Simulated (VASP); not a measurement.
These are PBE GGA, VASP's PBE PAW potentials (set 64) (plane waves; VASP) values and carry that method's errors.

VASP input:

KPOINTS:
```
Automatic mesh
0
Gamma
3 3 3
0 0 0
```

### POSCAR
```
Zn8S6Se2
1.0
 -0.0003742256   5.5115082281   5.5120522343
  5.5116780088   0.0000000000   5.5116780088
  5.5120522343   5.5115082281  -0.0003742256
Zn S Se
8 6 2
Direct
  0.0003284650   0.9996715350   0.0003284650
  0.0106233744   0.9966307997   0.4961150262
  0.0003284650   0.4996715350   0.0003284650
  0.0106233744   0.4966307997   0.4961150262
  0.4961150262   0.9966307997   0.0106233744
  0.4928249398   0.0071750602   0.4928249398
  0.4961150262   0.4966307997   0.0106233744
  0.4928249398   0.5071750602   0.4928249398
  0.1247574914   0.1252425086   0.1247574914
  0.1243882195   0.1250511703   0.6255094399
  0.1247574914   0.6252425086   0.1247574914
  0.1243882195   0.6250511703   0.6255094399
  0.6255094399   0.1250511703   0.1243882195
  0.6255094399   0.6250511703   0.1243882195
  0.6254530437   0.1245469563   0.6254530437
  0.6254530437   0.6245469563   0.6254530437
```

### INCAR
```
ALGO = Normal
EDIFF = 1E-6
EDIFFG = -0.02
ENCUT = 400
GGA = PE
IBRION = 2
ISIF = 3
ISMEAR = 0
LASPH = .TRUE.
LCHARG = .FALSE.
LMAXMIX = 4
LREAL = Auto
LWAVE = .FALSE.
NELM = 100
NSW = 60
PREC = Accurate
SIGMA = 0.05
SYSTEM = Zn8S6Se2
```

POTCAR, in this order: Zn S Se (PBE.64 set). Program: vasp_std.

The resulting files:

**OUTCAR**
```
 ion  position               nearest neighbor table
   1  0.000  1.000  0.000-   9 2.38  11 2.38  10 2.39  13 2.39
   2  0.011  0.997  0.496-   9 2.36  10 2.37  12 2.37  15 2.45
   3  0.000  0.500  0.000-  11 2.38   9 2.38  12 2.39  14 2.39
   4  0.011  0.497  0.496-  11 2.36  12 2.37  10 2.37  16 2.45
   5  0.496  0.997  0.011-   9 2.36  13 2.37  14 2.37  15 2.45
   6  0.493  0.007  0.493-  10 2.35  13 2.35  15 2.44  16 2.44
   7  0.496  0.497  0.011-  11 2.36  14 2.37  13 2.37  16 2.45
   8  0.493  0.507  0.493-  12 2.35  14 2.35  16 2.44  15 2.44
   9  0.125  0.125  0.125-   2 2.36   5 2.36   1 2.38   3 2.38
  10  0.124  0.125  0.626-   6 2.35   2 2.37   4 2.37   1 2.39
  11  0.125  0.625  0.125-   4 2.36   7 2.36   3 2.38   1 2.38
  12  0.124  0.625  0.626-   8 2.35   4 2.37   2 2.37   3 2.39
  13  0.626  0.125  0.124-   6 2.35   5 2.37   7 2.37   1 2.39
  14  0.626  0.625  0.124-   8 2.35   7 2.37   5 2.37   3 2.39
  15  0.625  0.125  0.625-   6 2.44   8 2.44   2 2.45   5 2.45
  16  0.625  0.625  0.625-   8 2.44   6 2.44   7 2.45   4 2.45
  LATTYP: Found a body centered orthorhombic cell.
 ALAT       =     7.7946897915
 B/A-ratio  =     1.0001357937
 C/A-ratio  =     1.4141699992
 Subroutine PRICEL returns following result:
  LATTYP: Found a base centered orthorhombic cell.
 ALAT       =     7.7957482612
 B/A-ratio  =     1.4139779899
 C/A-ratio  =     0.4999321124
 Subroutine GETGRP returns: Found  4 space group operations
The static configuration has the point symmetry C_2v.
The dynamic configuration has the point symmetry C_2v.
 Subroutine INISYM returns: Found  4 space group operations
 Subroutine IBZKPT returns following result:
 Found      8 irreducible k-points:

 Following reciprocal coordinates:
            Coordinates               Weight
  0.000000  0.000000  0.000000      1.000000
  0.333333  0.000000 -0.000000      4.000000
  0.000000  0.333333  0.000000      4.000000
  0.333333  0.333333  0.000000      4.000000
 -0.333333  0.333333  0.000000      8.000000
  0.333333  0.000000  0.333333      2.000000
 -0.333333  0.000000  0.333333      2.000000
  0.333333 -0.333333  0.333333      2.000000
   k-points           NKPTS =      8   k-points in BZ     NKDIM =      8   number of bands    NBANDS=     86
   number of dos      NEDOS =    301   number of ions     NIONS =     16
   total plane-waves  NPLWV = 157464
   dimension x,y,z NGX =    54 NGY =   54 NGZ =   54
   dimension x,y,z NGXF=   108 NGYF=  108 NGZF=  108
   ions per type =               8   6   2
   PREC   = accura    normal or accurate (medium, high low for compatibility)
   ISTART =      0    job   : 0-new  1-cont  2-samecut
   ICHARG =      2    charge: 1-file 2-atom 10-const
   ISPIN  =      1    spin polarized calculation?
   LNONCOLLINEAR =      F non collinear calculations
   LSORBIT =      F    spin-orbit coupling
   INIWAV =      1    electr: 0-lowe 1-rand  2-diag
   ENCUT  =  400.0 eV  29.40 Ry    5.42 a.u.  12.71 12.71 12.71*2*pi/ulx,y,z
   NELM   =    100;   NELMIN=  2; NELMDL= -5     # of ELM steps
   EDIFF  = 0.1E-05   stopping-criterion for ELM
   LREAL  =      T    real-space projection
   NLSPLINE    = F    spline interpolate recip. space projectors
   LMAXMIX     =    4 max onsite mixed and CHGCAR
   VOSKOWN=      0    Vosko Wilk Nusair interpolation
   EDIFFG = -.2E-01   stopping-criterion for IOM
   NSW    =     60    number of steps for IOM
   NBLOCK =      1;   KBLOCK =     60    inner block; outer block
   IBRION =      2    ionic relax: 0-MD 1-quasi-New 2-CG
   NFREE  =      1    steps in history (QN), initial steepest desc. (CG)
   ISIF   =      3    stress and relaxation
   ISYM   =      2    0-nonsym 1-usesym 2-fastsym
   TEIN   =    0.0    initial temperature
   TEBEG  =    0.0;   TEEND  =   0.0 temperature during run
   SMASS  =  -3.00    Nose mass-parameter (am)
   PSTRESS=    0.0 pullay stress
   NELECT =     144.0000    total number of electrons
...
```

### OSZICAR
```
       N       E                     dE             d eps       ncg     rms          rms(c)
DAV:   1     0.117477014207E+04    0.11748E+04   -0.54881E+04  1376   0.165E+03
DAV:   2     0.139106293878E+03   -0.10357E+04   -0.99334E+03  1376   0.425E+02
DAV:   3    -0.444848052612E+02   -0.18359E+03   -0.17805E+03  1520   0.161E+02
DAV:   4    -0.559191745281E+02   -0.11434E+02   -0.11349E+02  1586   0.412E+01
DAV:   5    -0.561620092870E+02   -0.24283E+00   -0.24227E+00  1568   0.609E+00    0.180E+01
DAV:   6    -0.529022304234E+02    0.32598E+01   -0.68601E+00  2158   0.413E+01    0.136E+01
DAV:   7    -0.530920631970E+02   -0.18983E+00   -0.86208E+00  1576   0.830E+00    0.598E+00
DAV:   8    -0.529887556863E+02    0.10331E+00   -0.67443E-01  1724   0.727E+00    0.243E+00
DAV:   9    -0.529964195723E+02   -0.76639E-02   -0.13688E-01  1744   0.400E+00    0.694E-01
DAV:  10    -0.529962191753E+02    0.20040E-03   -0.10789E-02  1682   0.169E+00    0.427E-01
DAV:  11    -0.529966038260E+02   -0.38465E-03   -0.32101E-03  1592   0.298E-01    0.293E-01
DAV:  12    -0.529972322545E+02   -0.62843E-03   -0.78916E-04  1602   0.177E-01    0.824E-02
DAV:  13    -0.529972956289E+02   -0.63374E-04   -0.41331E-04  1736   0.393E-01    0.419E-02
DAV:  14    -0.529973042078E+02   -0.85790E-05   -0.14985E-04  1584   0.910E-02    0.237E-02
DAV:  15    -0.529973103089E+02   -0.61011E-05   -0.39123E-05  1640   0.762E-02    0.134E-02
DAV:  16    -0.529973105671E+02   -0.25825E-06   -0.11198E-05  1568   0.651E-02    0.528E-03
DAV:  17    -0.529973111951E+02   -0.62798E-06   -0.29910E-06  1160   0.796E-03
   1 F= -.52997311E+02 E0= -.52997311E+02  d E =-.529973E+02
       N       E                     dE             d eps       ncg     rms          rms(c)
DAV:   1    -0.530055545527E+02   -0.82440E-02   -0.14349E-01  1718   0.327E+00    0.679E-01
DAV:   2    -0.529986826241E+02    0.68719E-02   -0.34769E-02  1716   0.205E+00    0.252E-01
DAV:   3    -0.529979666736E+02    0.71595E-03   -0.18710E-03  1500   0.156E-01    0.126E-01
DAV:   4    -0.529977159317E+02    0.25074E-03   -0.21104E-04  1500   0.964E-02    0.529E-02
DAV:   5    -0.529976887627E+02    0.27169E-04   -0.47405E-05  1786   0.116E-01    0.180E-02
DAV:   6    -0.529976884413E+02    0.32135E-06   -0.31527E-05  1808   0.481E-02    0.862E-03
DAV:   7    -0.529976891401E+02   -0.69875E-06   -0.55555E-06  1324   0.213E-02
   2 F= -.52997689E+02 E0= -.52997689E+02  d E =-.377945E-03
```

File OUTCAR:
```
------------------------ aborting loop because EDIFF is reached ----------------------------------------
  FORCE on cell =-STRESS in cart. coord.  units (eV):
  Direction    XX          YY          ZZ          XY          YZ          ZX
  --------------------------------------------------------------------------------------
  Total       -0.0527684     -0.0450458     -0.0527684      0.0000000      0.0000000     -0.0091460
  in kB       -0.2518448     -0.2149875     -0.2518448      0.0000000      0.0000000     -0.0436506
  external PRESSURE =      -0.2395590 kB  Pullay stress =       0.0000000 kB
  volume of cell :      335.70
      direct lattice vectors                 reciprocal lattice vectors
    -0.000594054  5.516106332  5.516258583    -0.090631386  0.090643648  0.090631386
     5.515664529 -0.000000000  5.515664529     0.090650908 -0.090643648  0.090650908
     5.516258583  5.516106332 -0.000594054     0.090631386  0.090643648 -0.090631386
 POSITION                                       TOTAL-FORCE (eV/Angst)
 -----------------------------------------------------------------------------------
      5.51566      0.00438      5.51566        -0.000000      0.009801     -0.000000
      8.23363      2.79450      5.55553        -0.002929     -0.008464      0.002929
      2.75783      0.00438      2.75783        -0.000000      0.009801     -0.000000
      5.47580      2.79450      2.79770        -0.002929     -0.008464      0.002929
      5.55553      2.79450      8.23363         0.002929     -0.008464     -0.002929
      2.75783      5.43711      2.75783        -0.000000      0.000913     -0.000000
      2.79770      2.79450      5.47580         0.002929     -0.008464     -0.002929
      5.51566      5.43711      5.51566        -0.000000      0.000913     -0.000000
      1.37892      1.37576      1.37892         0.000000     -0.004091      0.000000
      4.14100      4.13647      1.37467         0.006882      0.000260     -0.006882
      4.13675      1.37576      4.13675         0.000000     -0.004091      0.000000
      6.89883      4.13647      4.13250         0.006882      0.000260     -0.006882
      1.37467      4.13647      4.14100        -0.006882      0.000260      0.006882
      4.13250      4.13647      6.89883        -0.006882      0.000260      0.006882
      4.13675      6.90134      4.13675        -0.000000      0.009785     -0.000000
      6.89458      6.90134      6.89458        -0.000000      0.009785     -0.000000
 -----------------------------------------------------------------------------------
    total drift:                               -0.000037     -0.001997     -0.000043
  FREE ENERGIE OF THE ION-ELECTRON SYSTEM (eV)
  ---------------------------------------------------
  free  energy   TOTEN  =       -52.9976891401 eV

  energy  without entropy=      -52.9976891401  energy(sigma->0) =      -52.99768914

 reached required accuracy - stopping structural energy minimisation
```
(Selected blocks of OUTCAR.)

File CONTCAR:
```
Zn8S6Se2
   1.00000000000000
    -0.0005940539246828    5.5161063317960037    5.5162585828115427
     5.5156645289870143   -0.0000000000000834    5.5156645289870143
     5.5162585828115427    5.5161063317960037   -0.0005940539246828
  Zn              S               Se
     8     6     2
Direct
     0.0003967651498239    0.9996032348501761    0.0003967651498239
     0.0105832970589766    0.9966961920224079    0.4960243188962076
     0.0003967651498239    0.4996032348501761    0.0003967651498239
     0.0105832970589766    0.4966961920224079    0.4960243188962076
     0.4960243188962076    0.9966961920224079    0.0105832970589766
     0.4928390648503250    0.0071609351496750    0.4928390648503250
     0.4960243188962076    0.4966961920224079    0.0105832970589766
     0.4928390648503250    0.5071609351496750    0.4928390648503250
     0.1247042942072047    0.1252957057927953    0.1247042942072047
     0.1242289373346647    0.1250551115132651    0.6256608396387979
     0.1247042942072047    0.6252957057927953    0.1247042942072047
     0.1242289373346647    0.6250551115132651    0.6256608396387979
     0.6256608396387979    0.1250551115132651    0.1242289373346647
     0.6256608396387979    0.6250551115132651    0.1242289373346647
     0.6255624827639977    0.1244375172360022    0.6255624827639977
     0.6255624827639977    0.6244375172360023    0.6255624827639977
```

OUTCAR:
```
 val. band max:        1.8902473933   @ k =   0.0000   0.0000   0.0000

 cond. band min:       3.5026953931   @ k =   0.0000   0.0000   0.0000


 Fermi energy:         2.1149511246

 k-point     1 :       0.0000    0.0000    0.0000
  band No.  band energies     occupation
      1     -11.2491      2.00000
      2     -10.4185      2.00000
      3     -10.4182      2.00000
      4     -10.3909      2.00000
      5     -10.3882      2.00000
      6     -10.1389      2.00000
      7     -10.1122      2.00000
      8     -10.0844      2.00000
      9      -4.5717      2.00000
     10      -4.5683      2.00000
     11      -4.5618      2.00000
     12      -4.5584      2.00000
     13      -4.5554      2.00000
     14      -4.5497      2.00000
     15      -4.4740      2.00000
     16      -4.4683      2.00000
     17      -4.4567      2.00000
     18      -4.4502      2.00000
     19      -4.4378      2.00000
     20      -4.4211      2.00000
     21      -4.4207      2.00000
     22      -4.4170      2.00000
     23      -4.2622      2.00000
     24      -4.2551      2.00000
     25      -4.2501      2.00000
     26      -4.2483      2.00000
     27      -4.2389      2.00000
     28      -4.2366      2.00000
     29      -4.1446      2.00000
     30      -4.1402      2.00000
     31      -4.1171      2.00000
     32      -4.1034      2.00000
     33      -4.0919      2.00000
     34      -4.0906      2.00000
     35      -4.0905      2.00000
     36      -4.0885      2.00000
     37      -4.0861      2.00000
     38      -4.0692      2.00000
     39      -4.0396      2.00000
     40      -4.0257      2.00000
     41      -4.0253      2.00000
     42      -3.9521      2.00000
     43      -3.9487      2.00000
     44      -3.9228      2.00000
     45      -3.9197      2.00000
     46      -3.9189      2.00000
     47      -3.9099      2.00000
     48      -3.8990      2.00000
     49      -3.4370      2.00000
     50      -3.4299      2.00000
     51      -3.3061      2.00000
...
```
